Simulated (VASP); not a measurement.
Consider the following.

```xyz
2
Lattice="1.1248 -2.0060 0.0000 1.1248 2.0060 0.0000 0.0000 0.0000 3.5177" Properties=species:S:1:pos:R:3 pbc="T T T"
Be     1.1248     0.6687     0.8794
Be     1.1884    -0.6687     2.6383
```

Computed with PBE GGA, VASP's PBE PAW potentials (set 64) (plane waves; VASP 6.6.1). Numerical set-up: 400 eV cut-off, 17×17×9 Γ-centred mesh, first-order Methfessel-Paxton smearing of 0.10 eV, potentials Be.

Question: Which forces act on the atoms, in eV/Å?

Answer: 
| atom | Fx | Fy | Fz |
|---|---|---|---|
| Be1 | 0.239 | -0.091 | 0.000 |
| Be2 | -0.239 | 0.091 | 0.000 |

Question: Give the stress tensor in GPa (positive for a compressed cell).

Answer: 
```
 1.35  -1.62   0.00
-1.62  -5.74   0.00
 0.00   0.00   4.78
```
The pressure is its mean diagonal, 0.13 GPa.

The compound is Be in the hcp structure. The cell was not relaxed at this level, atoms are displaced from their ideal sites.
